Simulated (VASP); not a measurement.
All values below come from optB86b-vdW, VASP's PBE PAW potentials (set 64) (plane waves; VASP).

A VASP calculation is set up with these files.

### KPOINTS
```
Automatic mesh
0
Gamma
7 7 7
0 0 0
```

POSCAR:
```
Cu3Au
1.0
  3.7528642016   0.0000000000   0.0000000000
  0.0000000000   3.7528642016   0.0000000000
  0.0000000000   0.0000000000   3.7528642016
Cu Au
3 1
direct
  0.0000000000   0.5000000000   0.5000000000
  0.5000000000   0.0000000000   0.5000000000
  0.5000000000   0.5000000000   0.0000000000
  0.0000000000   0.0000000000   0.0000000000
```

### INCAR
```
# general
SYSTEM  =Cu3Au
PREC    =Accurate
ENCUT   =520   # plane-wave cut-off (eV)
LREAL   =F
LASPH   =T

# electronic loop
EDIFF   =1E-6   # SCF stop (eV)
NELM    =100   # most electronic steps
ALGO    =Normal
LMAXMIX =6

# smearing
ISMEAR  =1   # Methfessel-Paxton
SIGMA   =0.1   # width (eV)

# functional
GGA     =MK
LUSE_VDW=T
AGGAC   =0.0
PARAM1  =0.1234
PARAM2  =1.0

# ions
IBRION  =2   # conjugate gradients
NSW     =60
ISIF    =3   # ions, shape and volume
EDIFFG  =-0.02   # ionic stop

# output
LWAVE   =F
LCHARG  =F
```

POTCAR, in this order: Cu Au (PBE.64 set). Program: vasp_std.

Unless said otherwise, spin-orbit coupling is left out, though it shifts the bands of the heavy elements here.

Question: Estimate the energy per atom (σ→0), volume per atom, band gap (on the k-mesh).

Answer: 
```json
{
 "energy per atom (σ→0)": "-936 meV/atom",
 "band gap (on the k-mesh)": "none (metal, semimetal or under 0.01 eV)",
 "volume_per_atom": "13.18 Å^3/atom"
}
```

OSZICAR:
```
...
DAV:   1    -0.374765987148E+01   -0.19525E-02   -0.30859E-02  1174   0.330E+00    0.344E-01
DAV:   2    -0.374641484785E+01    0.12450E-02   -0.15713E-02  1118   0.301E+00    0.151E-01
DAV:   3    -0.374582936210E+01    0.58549E-03   -0.36079E-03  1160   0.174E+00    0.743E-02
DAV:   4    -0.374579327230E+01    0.36090E-04   -0.15462E-04  1584   0.221E-01    0.525E-02
DAV:   5    -0.374577517071E+01    0.18102E-04   -0.75212E-05  1634   0.208E-01    0.194E-02
DAV:   6    -0.374577118721E+01    0.39835E-05   -0.13811E-05  1524   0.683E-02    0.776E-03
DAV:   7    -0.374577096476E+01    0.22246E-06   -0.32098E-06   892   0.295E-02
   3 F= -.37457710E+01 E0= -.37448558E+01  d E =-.146002E-03
```

The compound is Cu3Au in the L1_2 structure. This run relaxes it. Symmetry was kept, so distortions that lower it aren't found. The start is the result of an earlier pass.
